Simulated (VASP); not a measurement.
Data:

```yaml
crystal:
  lattice:
    - [0.00000, 3.26651, 3.25270]
    - [3.25905, 0.00000, 3.25270]
    - [3.25905, 3.26651, 0.00000]
  atoms:
    - { symbol: Sn, position: [0.00000, 0.00000, 0.00000] }
    - { symbol: Sn, position: [0.23661, 0.26339, 0.26339] }
```

Method: PBE GGA, VASP's PBE PAW potentials (set 64) (plane waves; VASP). Run with 400 eV cut-off, KSPACING 0.5 per Å, Gaussian smearing of 0.050 eV, potentials Sn_d.

Gaps are read on the run's mesh, which can miss a band edge. Unless said otherwise, spin-orbit coupling is left out, though it shifts the bands of the heavy elements here.

Problem. Predict the energy per atom (σ→0), pressure, largest force, band gap (on the k-mesh) with the smallest direct gap where there is one.

Solution. 
```
Quantity                                                    Result
------------------------  ----------------------------------------
band gap (on the k-mesh)  none (metal, semimetal or under 0.01 eV)
energy per atom (σ→0)                               -3.811 eV/atom
pressure                                                  2.71 GPa
largest force                                      0.02407 Ry/bohr
```

Total energies compare only between runs with the same potentials, cut-off and functional.

The compound is Sn in the diamond structure, grey tin, stable below 13 °C. The cell was not relaxed at this level, atoms are displaced from their ideal sites. The run is one of a series of settings (KGAMMA = .FALSE., KSPACING = 0.5, KPOINTS file removed against the base run), some of them coarse on purpose.
